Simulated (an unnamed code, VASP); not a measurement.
# Cross-check of InS between VASP and the unnamed code, part 2 of 3

One calculation is typed for both programs; each brings its own data sets. How far apart do they land? The cell is taken from a series of runs on this material, whose earlier steps may have relaxed, scaled, displaced or heated it; both programs get it as it stands.

VASP 6.6.1 and the unnamed code.

So far: Set-up; VASP: zone-centre phonons, PBEsol, pair 1.

### Step 2. VASP: zone-centre phonons, PBEsol, pair 1 (continued)

Level of this step: PBEsol; plane waves and PAW (In_d, S) (VASP).

Numbers of over 12 decimals in the logs are rounded to 6 here.

OUTCAR, selected parts (step 2):

```text
ion  position               nearest neighbor table
   1  0.335  0.670  0.368-   3 2.53   3 2.53   3 2.54   2 2.78
   2  0.335  0.670  0.285-   4 2.53   4 2.53   4 2.54   1 2.78
   3  0.665  0.330  0.402-   1 2.53   1 2.53   1 2.54
   4  0.665  0.330  0.251-   2 2.53   2 2.53   2 2.54

  LATTYP: Found a base centered orthorhombic cell.
 ALAT       =     3.8442011710
 B/A-ratio  =     1.7840123318
 C/A-ratio  =     8.7664506879

 Subroutine GETGRP returns: Found  4 space group operations
 (whereof  2 operations were pure point group operations)

The static configuration has the point symmetry C_1h.
 The point group associated with its full space group is C_2v.

 Found     25 irreducible k-points:

   k-points           NKPTS =     25   k-points in BZ     NKDIM =     25   number of bands    NBANDS=     25

   dimension x,y,z NGX =    28 NGY =   30 NGZ =  250
   dimension x,y,z NGXF=    56 NGYF=   60 NGZF=  500

   ENCUT  =  500.0 eV  36.75 Ry    6.06 a.u.   7.01  7.17 61.44*2*pi/ulx,y,z

   NELECT =      38.0000    total number of electrons

 k-points in reciprocal lattice and weights: Automatic mesh
   0.00000000  0.00000000  0.00000000       0.012
   0.11111111  0.00000000  0.00000000       0.049
   0.22222222  0.00000000  0.00000000       0.049
   0.33333333 -0.00000000  0.00000000       0.049
   0.44444444  0.00000000  0.00000000       0.049
   0.00000000  0.11111111  0.00000000       0.025
   0.11111111  0.11111111  0.00000000       0.049
   0.22222222  0.11111111  0.00000000       0.049
   0.33333333  0.11111111  0.00000000       0.049
[...]
0.00000000  0.44444444  0.00000000       0.025
   0.11111111  0.44444444  0.00000000       0.025

 average (electrostatic) potential at core
       1-104.0461       2-104.0461       3 -94.5344       4 -94.5343

  Total       -0.4415338     -1.4861232     -0.0244450      0.0000000      0.0000000      0.0000000
  in kB       -1.5924456     -5.3598845     -0.0881640      0.0000000      0.0000000      0.0000000
  external PRESSURE =      -2.3468314 kB  Pullay stress =       0.0000000 kB

  energy-cutoff  :      500.00
  volume of cell :      444.23
      direct lattice vectors                 reciprocal lattice vectors
     3.844201171  0.000000000  0.000000000     0.260132068  0.145812931  0.000000000
    -1.922100585  3.429051148  0.000000000     0.000000000  0.291625863  0.000000000
     0.000000000  0.000000000 33.700000000     0.000000000  0.000000000  0.029673591

 POSITION                                       TOTAL-FORCE (eV/Angst)
 -----------------------------------------------------------------------------------
      0.00000      2.29765     12.39037        -0.000000     -0.000195     -0.010045
      0.00000      2.29765      9.60963        -0.000000     -0.000195      0.010045
      1.92210      1.13140     13.54393         0.000000      0.000195      0.008209
      1.92210      1.13140      8.45607         0.000000      0.000195     -0.008209
 -----------------------------------------------------------------------------------
    total drift:                               -0.000081      0.001123     -0.000226

 Eigenvectors and eigenvalues of the dynamical matrix
 ----------------------------------------------------

   1 f  =    8.417533 THz    52.888919 2PiTHz  280.778676 cm-1    34.812103 meV
             X         Y         Z           dx          dy          dz
      0.000000  2.297649 12.390365    -0.000000   -0.033191    0.412462
      0.000000  2.297649  9.609635    -0.000000   -0.033191   -0.412462
      1.922101  1.131402 13.543926     0.000000    0.062785   -0.569940
      1.922101  1.131402  8.456074     0.000000    0.062785    0.569940

   2 f  =    8.143326 THz    51.166028 2PiTHz  271.632125 cm-1    33.678076 meV
             X         Y         Z           dx          dy          dz
      0.000000  2.297649 12.390365    -0.000000   -0.037251    0.327914
      0.000000  2.297649  9.609635    -0.000000    0.037251    0.327914
      1.922101  1.131402 13.543926     0.000000    0.078012   -0.620483
      1.922101  1.131402  8.456074     0.000000   -0.078012   -0.620483

   3 f  =    7.391853 THz    46.444384 2PiTHz  246.565684 cm-1    30.570235 meV
             X         Y         Z           dx          dy          dz
      0.000000  2.297649 12.390365    -0.330620    0.000000   -0.000000
      0.000000  2.297649  9.609635    -0.330620    0.000000   -0.000000
      1.922101  1.131402 13.543926     0.625052   -0.000000    0.000000
      1.922101  1.131402  8.456074     0.625052   -0.000000    0.000000

   4 f  =    7.334840 THz    46.086157 2PiTHz  244.663918 cm-1    30.334446 meV
             X         Y         Z           dx          dy          dz
      0.000000  2.297649 12.390365    -0.000000    0.328810    0.043644
      0.000000  2.297649  9.609635     0.000000    0.328810   -0.043644
      1.922101  1.131402 13.543926     0.000000   -0.621960   -0.056079
      1.922101  1.131402  8.456074    -0.000000   -0.621960    0.056079

   5 f  =    7.326619 THz    46.034503 2PiTHz  244.389692 cm-1    30.300446 meV
             X         Y         Z           dx          dy          dz
      0.000000  2.297649 12.390365    -0.309266   -0.000000   -0.000000
      0.000000  2.297649  9.609635     0.309266   -0.000000    0.000000
      1.922101  1.131402 13.543926     0.635889    0.000000    0.000000
      1.922101  1.131402  8.456074    -0.635889    0.000000   -0.000000

   6 f  =    7.266509 THz    45.656823 2PiTHz  242.384654 cm-1    30.051853 meV
             X         Y         Z           dx          dy          dz
      0.000000  2.297649 12.390365     0.000000    0.303910    0.040268
      0.000000  2.297649  9.609635    -0.000000   -0.303910    0.040268
      1.922101  1.131402 13.543926    -0.000000   -0.632586   -0.076498
      1.922101  1.131402  8.456074     0.000000    0.632586   -0.076498

   7 f  =    4.010116 THz    25.196305 2PiTHz  133.763088 cm-1    16.584502 meV
             X         Y         Z           dx          dy          dz
      0.000000  2.297649 12.390365    -0.000000    0.001591   -0.572687
      0.000000  2.297649  9.609635     0.000000    0.001591    0.572687
      1.922101  1.131402 13.543926     0.000000   -0.001948   -0.414757
      1.922101  1.131402  8.456074    -0.000000   -0.001948    0.414757

   8 f  =    1.279234 THz     8.037665 2PiTHz   42.670658 cm-1     5.290485 meV
             X         Y         Z           dx          dy          dz
      0.000000  2.297649 12.390365     0.000000   -0.637374    0.002462
      0.000000  2.297649  9.609635    -0.000000    0.637374    0.002462
      1.922101  1.131402 13.543926     0.000000   -0.306182    0.001070
      1.922101  1.131402  8.456074    -0.000000    0.306182    0.001070

   9 f  =    1.268695 THz     7.971447 2PiTHz   42.319116 cm-1     5.246899 meV
             X         Y         Z           dx          dy          dz
      0.000000  2.297649 12.390365     0.635889    0.000000    0.000000
      0.000000  2.297649  9.609635    -0.635889   -0.000000    0.000000
      1.922101  1.131402 13.543926     0.309266    0.000000    0.000000
      1.922101  1.131402  8.456074    -0.309266   -0.000000    0.000000

  10 f/i=    0.002813 THz     0.017672 2PiTHz    0.093817 cm-1     0.011632 meV
             X         Y         Z           dx          dy          dz
      0.000000  2.297649 12.390365     0.625052    0.000000   -0.000000
      0.000000  2.297649  9.609635     0.625052    0.000000   -0.000000
      1.922101  1.131402 13.543926     0.330620    0.000000   -0.000000
      1.922101  1.131402  8.456074     0.330620    0.000000   -0.000000

  11 f/i=    0.003052 THz     0.019178 2PiTHz    0.101812 cm-1     0.012623 meV
             X         Y         Z           dx          dy          dz
      0.000000  2.297649 12.390365     0.000000   -0.625124   -0.000401
      0.000000  2.297649  9.609635     0.000000   -0.625124    0.000401
      1.922101  1.131402 13.543926     0.000000   -0.330484   -0.000292
      1.922101  1.131402  8.456074     0.000000   -0.330484    0.000292

  12 f/i=    0.005053 THz     0.031749 2PiTHz    0.168548 cm-1     0.020897 meV
             X         Y         Z           dx          dy          dz
      0.000000  2.297649 12.390365     0.000000    0.002474    0.625176
      0.000000  2.297649  9.609635     0.000000   -0.002474    0.625176
      1.922101  1.131402 13.543926     0.000000    0.001033    0.330375
      1.922101  1.131402  8.456074     0.000000   -0.001033    0.330375

 ELASTIC MODULI CONTR FROM IONIC RELAXATION (kBar)
 Direction    XX          YY          ZZ          XY          YZ          ZX
 --------------------------------------------------------------------------------
 XX         -87.0814    -42.3494    -62.5304     -0.0000      0.0000     -0.0000
 YY         -42.3494    -84.5930    -64.5462     -0.0000     -0.0000     -0.0000
 ZZ         -62.5304    -64.5462   -220.6605      0.0000      0.0000      0.0000
 XY          -0.0000     -0.0000      0.0000    -24.1021      0.0000      0.0000
 YZ           0.0000     -0.0000      0.0000      0.0000    -76.6697      0.0000
 ZX          -0.0000     -0.0000      0.0000      0.0000      0.0000    -87.1050
 --------------------------------------------------------------------------------
```

### Step 3. The unnamed code: zone-centre phonons, PBEsol, pair 1

The unnamed code runs on its PAW soft_1 files.

The same cell, functional and mesh now go to the unnamed code, which takes its cutoff from its data sets.

File input.yaml:

```yaml
crystal:
  lattice:
    - [3.844201171, 0.0, 0.0]
    - [-1.9221005855, 3.4290511475, 0.0]
    - [0.0, 0.0, 33.7]
  atoms:
    - { symbol: In, position: [0.3350269976, 0.6700539951, 0.3676666219] }
    - { symbol: In, position: [0.3350269976, 0.6700539951, 0.2851523692] }
    - { symbol: S, position: [0.6649730024, 0.3299460049, 0.4018969118] }
    - { symbol: S, position: [0.6649730024, 0.3299460049, 0.2509220793] }
  periodic: [true, true, false]
kpoints:
  mp_grid: { grid: [9, 9, 1] }
hamiltonian:
  xc: pbesol
  pseudopotentials: { kind: paw, paw: { folder: soft_1 }, xc_functional: pbe }
scf:
  occupations: { method: fixed }
output:
  eigenvalues: true
phonons:
  method: dfpt
```

Started as:

```sh
$ dft run input.yaml --threads 4 --pin off --max-ram 16384MiB --backend cpu --events-out ev --progress --plain --runs-dir out
```

Log:

```text
Warning: crystal.symmetry: narrowed to the stabiliser of the run's FFT grids — unitary ops 4 → 2. A phonons.method: dfpt run fills in the rows of the dynamical matrix that it does not solve by its symmetry operations, which is exact only for operations that map its FFT grids onto themselves: filled in by any other, the frequencies could depend on the order in which like atoms are typed, or, by more than the grids' own error, on where the crystal sits among the grids' points. Excluded: 2 operations. The run can therefore solve more perturbations, solve them on more k-points, or both, and cost more. [rest of the remark cut]
Engine: dft, aarch64-unknown-linux-gnu
Pseudopotentials: kind: paw
Pseudopotential: In, paw, valence charge 13, recommended cutoff 420 eV (normal), soft_1/In.paw
Pseudopotential: S, paw, valence charge 6, recommended cutoff 420 eV (normal), soft_1/S.paw
Functional definition: PBEsol
  exchange = pbesol_x
  correlation = pbesol_c
Crystal: 4 atoms, lattice volume = 444.232 Å³
Basis set: ecut = 420 eV, 8769 PW (Γ), exchange–correlation on 54×54×480 points (8 copies of the dense FFT grid, shifted against one another)
Bands: 23, of which v1, the nominal top of the filled ones, is band 19 counted from 1 (18 counted from 0)
Symmetry: 4 space group operations
k-points: 25 of 81 (irreducible under 2 space group operations, time reversal used)
Non-local potential: In, projectors of the file, l = 0: 2, l = 1: 2, l = 2: 2, l = 3: 1
Non-local potential: S, projectors of the file, l = 0: 2, l = 1: 2, l = 2: 1
PAW form: soft (Blöchl's): semilocal exchange-correlation on the pseudo side does not see the compensation charge
PAW frozen core: In, regenerated for the run's functional, and the local potential with it (the file was generated under x = pbe(κ = 0.804, μ = 0.219515), c = pbe(β = 0.066725))
PAW frozen core: S, regenerated for the run's functional, and the local potential with it (the file was generated under x = pbe(κ = 0.804, μ = 0.219515), c = pbe(β = 0.066725))
PAW one-centre angular grid: In, 590 points (default); XC on 64 Gauss nodes
PAW one-centre angular grid: S, 110 points (default); XC on 64 Gauss nodes
Initial density: superposition of atomic densities (neutral atoms: chi_scale 0, normalization atom)
Initial wavefunctions: pseudopotential atomic-orbital guess
Functional: x = pbesol(κ = 0.804, μ = 0.123457), c = pbesol(β = 0.046)
SCF iter   1: F=—  HF=-12823.530969 eV  |F-HF|=—  |Δ(HF+E_count)|=         —  Δρ=1.76e-2  dr2=2.74e0  ethr=3.10e-3  ⟨swp⟩=7.5  Hψ=3367  notcnv=0  defer=48
preconditioner: auto → Resta (q_TF=auto, 1.811 Å⁻¹)  ε∞=1.7  [insulator: Δε(μ)=1.831 eV  Ē_g=12.997 eV  n_scr=18 (ndim 8)  ℏωp=10.9 eV  f_vac=0.732  ε∞_Penn≈1.7  vacuum switching on, ρ_ref=1.2e-2 e/Å³]
SCF iter   2: F=—  HF=-12822.899456 eV  |F-HF|=—  |Δ(HF+E_count)|=   6.32e-1  Δρ=9.08e-3  dr2=7.11e-1  ethr=3.10e-3  ⟨swp⟩=5.0  Hψ=1699  notcnv=0  defer=49
SCF iter   3: F=—  HF=-12822.795597 eV  |F-HF|=—  |Δ(HF+E_count)|=   1.04e-1  Δρ=4.60e-3  dr2=1.12e-1  ethr=1.87e-3  ⟨swp⟩=4.4  Hψ=1268  notcnv=0  defer=50
SCF iter   4: F=—  HF=-12822.782820 eV  |F-HF|=—  |Δ(HF+E_count)|=   1.28e-2  Δρ=1.88e-3  dr2=1.48e-2  ethr=2.95e-4  ⟨swp⟩=3.4  Hψ=1231  notcnv=0  defer=50
SCF iter   5: F=—  HF=-12822.781484 eV  |F-HF|=—  |Δ(HF+E_count)|=   1.34e-3  Δρ=3.35e-4  dr2=6.39e-4  ethr=3.89e-5  ⟨swp⟩=2.9  Hψ=1053  notcnv=0  defer=50
SCF iter   6: F=—  HF=-12822.781577 eV  |F-HF|=—  |Δ(HF+E_count)|=   9.30e-5  Δρ=7.25e-5  dr2=1.97e-5  ethr=1.68e-6  ⟨swp⟩=3.2  Hψ=1464  notcnv=0  defer=50
SCF iter   7: F=—  HF=-12822.781587 eV  |F-HF|=—  |Δ(HF+E_count)|=   9.18e-6  Δρ=1.80e-5  dr2=2.17e-6  ethr=5.19e-8  ⟨swp⟩=3.1  Hψ=1323  notcnv=0  defer=50
SCF iter   8: F=—  HF=-12822.781623 eV  |F-HF|=—  |Δ(HF+E_count)|=   3.65e-5  Δρ=5.66e-6  dr2=3.02e-7  ethr=5.72e-9  ⟨swp⟩=3.2  Hψ=1382  notcnv=0  defer=48
SCF iter   9: F=—  HF=-12822.781623 eV  |F-HF|=—  |Δ(HF+E_count)|=   5.85e-8  Δρ=8.31e-7  dr2=4.34e-9  ethr=7.95e-10  ⟨swp⟩=3.4  Hψ=1209  notcnv=0  defer=48
SCF iter  10: F=—  HF=-12822.781623 eV  |F-HF|=—  |Δ(HF+E_count)|=   1.09e-9  Δρ=2.94e-7  dr2=4.37e-10  ethr=1.14e-11  ⟨swp⟩=3.0  Hψ=1504  notcnv=0  defer=48
SCF iter  11: F=-12822.781623 eV  HF=-12822.781623 eV  |F-HF|=6.55e-11  |Δ(HF+E_count)|=  2.00e-11  Δρ=3.74e-8  dr2=5.14e-12  ethr=1.00e-12  ⟨swp⟩=21.6  Hψ=6620  notcnv=0
SCF 1 converged in 11 iterations: F = -12822.781623 eV  dr2 = 5.14e-12
  greatest PAW one-centre occupation: 0.982 electrons in one spin orbital (limit 2), on the In atom at site 0 (counted from 0), in its partial waves of l = 2
DFPT response loops at Γ: preconditioner auto → none (the input reference at scf.mixing.eps_inf says where Resta's filter doesn't serve); β = 0.50; Broyden in place of MSR1
SCF converged after 11 iterations
Free energy (F): -12822.781623 eV
Harris-Foulkes:  -12822.781623 eV  (|F-HF|=6.55e-11)
Internal energy: -12822.781623 eV  (E = F + TS)
E sigma→0 (E₀):  -12822.781623 eV
Fermi energy:    -6.296507 eV
--- Per-component energies (eV) ---
  E_band       = -595.721657
  E_kinetic    = 646.669149
  E_local      = -64472.384213  (includes V_loc(G=0)·N_el)
  E_nonlocal   = 726.736732
  E_hartree    = 31710.077787
  E_xc         = -457.602590
  E_vxc        = -342.059606  (∫ρ·V_xc dr)
  E_paw        = -9461.247722  (= ΣΔE_a)
  E_vpaw       = -574.839594  (= ΣTr[D̂ρ^β])
  E_aug_tail   = 0.000268  (compensation charges beyond the density's cutoff)
  E_ewald      = 28484.373260
  E_core_change = 0.595706  (= ΣΔE_core)
  E_smearing   = -0.000000  (= −TS)
  E_closure    = 0.000000  (closes the sum)
  Σ components = -12822.781623   (vs F -12822.781623, Δ=0.00e0)
--- Band table (eV; the first three rows and the last of 25) ---
  k-point 0: bands = [... 15 lower, -7.2178, -7.1203, -7.0555, -6.4019, -4.6914, -3.3363, -1.0547, -0.8574]
  k-point 1: bands = [... 15 lower, -7.7497, -7.2513, -7.1712, -6.3356, -4.1466, -2.7607, -1.6886, -0.7285]
  k-point 2: bands = [... 15 lower, -8.2290, -7.5556, -7.4421, -6.3605, -3.4653, -2.9229, -1.5275, -1.1197]
  k-point 24: bands = [... 15 lower, -8.8026, -8.6829, -7.9447, -6.6944, -3.2429, -2.9962, -1.9224, -0.9295]
--- Phonons (Γ-DFPT): 12 representative perturbations + reference, on 25 of 81 k-points (Σ response iterations 47) ---
  ASR residual: 5.863e-5 → 0.000e0 eV/Å²; symmetrization residual: 2.328e-5 eV/Å²
  The last average, over the group as it would stand without the narrowing to the FFT grids, took up to 1.160e-5 eV/Å² of the zone centre's force constants
  ASR residual per site (eV/Å²): 5.86e-5 5.76e-5 2.93e-5 3.72e-5
  Γ frequencies (cm⁻¹): 0.00 0.00 0.00 41.82 42.66 133.90 243.46 245.55 245.73 247.62 271.88 280.18
  non-analytic LO–TO correction: not included (Born effective charges unavailable; polar crystals: no LO–TO splitting at Γ)
```

Run time: 1.8 min. Hardware: 4 threads of Arm Neoverse V1, shared host; peak memory 1.5 GiB.

Reading the cycles: dr2 is the Hartree energy of the density residual (eV), the measure of convergence; HF is the Harris–Foulkes estimate of the energy, which meets the free energy F at convergence.

### Step 4. Side by side

Known differences besides the potentials themselves: fixed occupations in the unnamed code, narrow Gaussian smearing in VASP; the unnamed code cuts the interaction across the vacuum, VASP repeats the sheet without a dipole correction; the cutoff is 420 eV in the unnamed code and 500 eV in VASP; the unnamed code makes its cores anew for this functional, VASP keeps those of its PBE data sets. Total energies have different zeros and are not compared.

Both answers:

```tsv
quantity	unnamed code	VASP	difference
optical mode 1 (cm⁻¹)	41.8	42.3	-0.5
optical mode 2 (cm⁻¹)	42.7	42.7	0.0
optical mode 3 (cm⁻¹)	133.9	133.8	+0.10 %
optical mode 4 (cm⁻¹)	243.5	242.4	+0.44 %
optical mode 5 (cm⁻¹)	245.6	244.4	+0.47 %
optical mode 6 (cm⁻¹)	245.7	244.7	+0.44 %
optical mode 7 (cm⁻¹)	247.6	246.6	+0.43 %
optical mode 8 (cm⁻¹)	271.9	271.6	+0.09 %
optical mode 9 (cm⁻¹)	280.2	280.8	-0.21 %
```

Modes are paired by rising frequency, not by their patterns, so a pair may set unlike modes beside each other; they are those without the splitting of longitudinal modes. Where the cell holds vacuum, a pressure given here is an average over it and none of the material.

(Part 2 of 3 ends here.)

[Lines on the potential files, build, host, timing and source positions are cut from VASP's logs without a mark.]

[Logs are printed without paths, hosts, clocks, repeated set-up lines and the standing remarks that a program may print on its own settings, such as how far it seeks lower states.]

[Hosts, paths, dates, database ids (printed as entryN), source tags and the programs' standing remarks are cut or masked in the printed files.]

[VASP runs that did not converge can be left out without a line of their own.]
